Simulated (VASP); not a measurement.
Given:

```yaml
crystal:
  lattice:
    - [3.19681, 0.00000, 0.00000]
    - [0.00000, 3.09254, 0.00000]
    - [0.00000, 0.00000, 3.20341]
  atoms:
    - { symbol: Zn, position: [0.50000, 0.50000, 0.50000] }
    - { symbol: Au, position: [0.02514, 0.00000, 0.00000] }
```

Computed with PBE GGA, VASP's PBE PAW potentials (set 64) (plane waves; VASP). Settings: 400 eV cut-off, 10×11×10 Γ-centred mesh, first-order Methfessel-Paxton smearing of 0.10 eV, potentials Zn Au.

### Question
Give the force on each atom (eV/Å).

### Answer

```json
[
 {"atom": "Zn1", "Fx": "0.286", "Fy": "0.000", "Fz": "0.000"},
 {"atom": "Au2", "Fx": "-0.286", "Fy": "0.000", "Fz": "0.000"}
]
```

### Question
Give the stress tensor in GPa (positive for a compressed cell).

### Answer

```
2.52  0.00  0.00
0.00  3.10  0.00
0.00  0.00  2.60
```
The pressure is its mean diagonal, 2.74 GPa.

The compound is AuZn in the CsCl type structure. The cell was not relaxed at this level, atoms are displaced from their ideal sites. The electron count is odd and the run is not spin-polarised, which forces a metal.
